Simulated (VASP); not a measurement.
Method: r2SCAN meta-GGA, VASP's PBE PAW potentials (set 64) (plane waves; VASP).

VASP input:

File POSCAR:
```
CeH2
2.7412150
  0.0000000000   0.9999999110   0.9999999110
  0.9999999110   0.0000000000   0.9999999110
  0.9999999110   0.9999999110   0.0000000000
Ce H
1 2
Cartesian
  0.0000000000   0.0000000000   0.0000000000
  1.4999998665   1.4999998665   1.4999998665
  0.4999999555   0.4999999555   0.4999999555
```

**INCAR**
```
# general
SYSTEM  = CeH2
PREC    = Accurate
ENCUT   = 480
LREAL   = .False.
LASPH   = .True.

# electronic loop
EDIFF   = 1E-7
NELM    = 100
ALGO    = Normal
LMAXMIX = 6
LMIXTAU = .True.

# smearing
ISMEAR  = 1
SIGMA   = 0.1

# functional
METAGGA = R2SCAN

# spin
ISPIN   = 2

# ions
ISIF    = 2

# output
LWAVE   = .False.
LCHARG  = .False.
LORBIT  = 10
```

KPOINTS:
```
K-points
0
gamma
10 10 10
```

POTCAR, in this order: Ce H (PBE.64 set). Program: vasp_std. The INCAR's line for the spin-polarised start is left out here.

Output of the run:

### OUTCAR
```
 ion  position               nearest neighbor table
   1  0.000  0.000  0.000-
   2  0.750  0.750  0.750-
   3  0.250  0.250  0.250-
  LATTYP: Found a face centered cubic cell.
 ALAT       =     5.4824295120
 Subroutine PRICEL returns:
 Original cell was already a primitive cell.
 Subroutine GETGRP returns: Found 48 space group operations
The static configuration has the point symmetry O_h .
The dynamic configuration has the point symmetry O_h .
The overall configuration has the point symmetry O_h .
 Subroutine INISYM returns: Found 48 space group operations
 Subroutine IBZKPT returns following result:
 Found     47 irreducible k-points:

 Following reciprocal coordinates:
            Coordinates               Weight
  0.000000  0.000000  0.000000      1.000000
  0.100000  0.000000  0.000000      8.000000
  0.200000  0.000000  0.000000      8.000000
  0.300000  0.000000  0.000000      8.000000
  0.400000  0.000000  0.000000      8.000000
  0.500000  0.000000  0.000000      4.000000
  0.100000  0.100000  0.000000      6.000000
  0.200000  0.100000  0.000000     24.000000
  0.300000  0.100000  0.000000     24.000000
  0.400000  0.100000  0.000000     24.000000
  0.500000  0.100000  0.000000     24.000000
 -0.400000  0.100000  0.000000     24.000000
 -0.300000  0.100000  0.000000     24.000000
 -0.200000  0.100000  0.000000     24.000000
 -0.100000  0.100000  0.000000     12.000000
  0.200000  0.200000  0.000000      6.000000
  0.300000  0.200000  0.000000     24.000000
  0.400000  0.200000  0.000000     24.000000
  0.500000  0.200000  0.000000     24.000000
 -0.400000  0.200000  0.000000     24.000000
 -0.300000  0.200000  0.000000     24.000000
 -0.200000  0.200000  0.000000     12.000000
  0.300000  0.300000  0.000000      6.000000
  0.400000  0.300000  0.000000     24.000000
  0.500000  0.300000  0.000000     24.000000
 -0.400000  0.300000  0.000000     24.000000
 -0.300000  0.300000  0.000000     12.000000
  0.400000  0.400000  0.000000      6.000000
  0.500000  0.400000  0.000000     24.000000
 -0.400000  0.400000  0.000000     12.000000
  0.500000  0.500000  0.000000      3.000000
  0.300000  0.200000  0.100000     24.000000
  0.400000  0.200000  0.100000     48.000000
  0.500000  0.200000  0.100000     48.000000
 -0.400000  0.200000  0.100000     24.000000
  0.400000  0.300000  0.100000     24.000000
  0.500000  0.300000  0.100000     48.000000
 -0.400000  0.300000  0.100000     48.000000
 -0.300000  0.300000  0.100000     48.000000
 -0.200000  0.300000  0.100000     24.000000
 ... (remaining k-points cut)
   k-points           NKPTS =     47   k-points in BZ     NKDIM =     47   number of bands    NBANDS=     11
   number of dos      NEDOS =    301   number of ions     NIONS =      3
   total plane-waves  NPLWV =  21952
   dimension x,y,z NGX =    28 NGY =   28 NGZ =   28
   dimension x,y,z NGXF=    56 NGYF=   56 NGZF=   56
   ions per type =               1   2
   PREC   = accura    normal or accurate (medium, high low for compatibility)
   ISTART =      0    job   : 0-new  1-cont  2-samecut
   ICHARG =      2    charge: 1-file 2-atom 10-const
   ISPIN  =      2    spin polarized calculation?
   LNONCOLLINEAR =      F non collinear calculations
   LSORBIT =      F    spin-orbit coupling
   INIWAV =      1    electr: 0-lowe 1-rand  2-diag
   ENCUT  =  480.0 eV  35.28 Ry    5.94 a.u.   6.93  6.93  6.93*2*pi/ulx,y,z
   NELM   =    100;   NELMIN=  2; NELMDL= -5     # of ELM steps
   EDIFF  = 0.1E-06   stopping-criterion for ELM
   LREAL  =      F    real-space projection
...
```

### OSZICAR
```
       N       E                     dE             d eps       ncg     rms          rms(c)
DAV:   1     0.895551128852E+02    0.89555E+02   -0.55142E+03  2068   0.135E+03
DAV:   2    -0.377029993121E+02   -0.12726E+03   -0.12435E+03  3247   0.225E+02
DAV:   3    -0.441424624341E+02   -0.64395E+01   -0.63864E+01  2186   0.803E+01
DAV:   4    -0.445836767220E+02   -0.44121E+00   -0.42774E+00  4096   0.175E+01
DAV:   5    -0.446057873840E+02   -0.22111E-01   -0.18548E-01  3580   0.323E+00    0.112E+01
DAV:   6    -0.401644492773E+02    0.44413E+01   -0.27683E+01  3413   0.285E+01    0.974E+00
DAV:   7    -0.394679497937E+02    0.69650E+00   -0.94343E+00  3445   0.225E+01    0.428E+00
DAV:   8    -0.396185388601E+02   -0.15059E+00   -0.21730E+00  3487   0.112E+01    0.325E+00
DAV:   9    -0.395038388186E+02    0.11470E+00   -0.18108E-01  3747   0.451E+00    0.104E+00
DAV:  10    -0.395220989641E+02   -0.18260E-01   -0.11823E-01  3809   0.312E+00    0.840E-01
DAV:  11    -0.395279610535E+02   -0.58621E-02   -0.49597E-02  3514   0.189E+00    0.420E-01
DAV:  12    -0.395247785534E+02    0.31825E-02   -0.33321E-02  3586   0.189E+00    0.629E-01
DAV:  13    -0.395273387920E+02   -0.25602E-02   -0.88121E-03  3539   0.897E-01    0.264E-01
DAV:  14    -0.395268847347E+02    0.45406E-03   -0.22969E-03  3711   0.403E-01    0.118E-01
DAV:  15    -0.395272089976E+02   -0.32426E-03   -0.12191E-03  3282   0.336E-01    0.136E-01
DAV:  16    -0.395271666306E+02    0.42367E-04   -0.34184E-04  3116   0.155E-01    0.100E-01
DAV:  17    -0.395271706786E+02   -0.40480E-05   -0.30305E-04  3640   0.133E-01    0.366E-02
DAV:  18    -0.395271675223E+02    0.31564E-05   -0.19668E-04  3164   0.117E-01    0.103E-02
DAV:  19    -0.395271649819E+02    0.25404E-05   -0.12603E-05  3745   0.296E-02    0.582E-03
DAV:  20    -0.395271629308E+02    0.20511E-05   -0.59709E-06  3603   0.209E-02    0.836E-03
DAV:  21    -0.395271630246E+02   -0.93786E-07   -0.40382E-06  3215   0.174E-02    0.571E-03
DAV:  22    -0.395271636569E+02   -0.63232E-06   -0.62480E-07  3687   0.616E-03    0.468E-03
DAV:  23    -0.395271636033E+02    0.53612E-07   -0.80885E-07  3476   0.761E-03
   1 F= -.39527164E+02 E0= -.39522039E+02  d E =-.153744E-01  mag=     1.0564
```

OUTCAR:
```
------------------------ aborting loop because EDIFF is reached ----------------------------------------
  FORCE on cell =-STRESS in cart. coord.  units (eV):
  Direction    XX          YY          ZZ          XY          YZ          ZX
  --------------------------------------------------------------------------------------
  Total       -0.0402126     -0.0402126     -0.0402126      0.0000000     -0.0000000      0.0000000
  in kB       -1.5639160     -1.5639160     -1.5639160      0.0000000     -0.0000000      0.0000000
  external PRESSURE =      -1.5639160 kB  Pullay stress =       0.0000000 kB
  volume of cell :       41.20
      direct lattice vectors                 reciprocal lattice vectors
     0.000000000  2.741214756  2.741214756    -0.182400886  0.182400886  0.182400886
     2.741214756  0.000000000  2.741214756     0.182400886 -0.182400886  0.182400886
     2.741214756  2.741214756  0.000000000     0.182400886  0.182400886 -0.182400886
 POSITION                                       TOTAL-FORCE (eV/Angst)
 -----------------------------------------------------------------------------------
      0.00000      0.00000      0.00000        -0.000000      0.000000     -0.000000
      4.11182      4.11182      4.11182        -0.000000     -0.000000     -0.000000
      1.37061      1.37061      1.37061         0.000000      0.000000      0.000000
 -----------------------------------------------------------------------------------
    total drift:                                0.000000     -0.000000      0.000000
  FREE ENERGIE OF THE ION-ELECTRON SYSTEM (eV)
  ---------------------------------------------------
  free  energy   TOTEN  =       -39.5271636033 eV

  energy  without entropy=      -39.5117891812  energy(sigma->0) =      -39.52203880

 total charge

# of ion       s       p       d       f       tot
--------------------------------------------------
    1        2.092   5.762   0.747   1.016   9.617
    2        0.562   0.006   0.000   0.000   0.568
    3        0.562   0.006   0.000   0.000   0.568
--------------------------------------------------
tot          3.217   5.773   0.747   1.016  10.752

 magnetization (x)

# of ion       s       p       d       f       tot
--------------------------------------------------
    1        0.002  -0.003   0.062   0.831   0.892
    2       -0.006   0.001   0.000   0.000  -0.005
    3       -0.006   0.001   0.000   0.000  -0.005
--------------------------------------------------
tot         -0.009  -0.002   0.062   0.831   0.882
```
(Selected blocks of OUTCAR.)

The run has a spin-polarised start.

The structure comes from a computed database's CeH2 entry (Fm-3m); how it stands against other phases isn't given here. It was relaxed first.
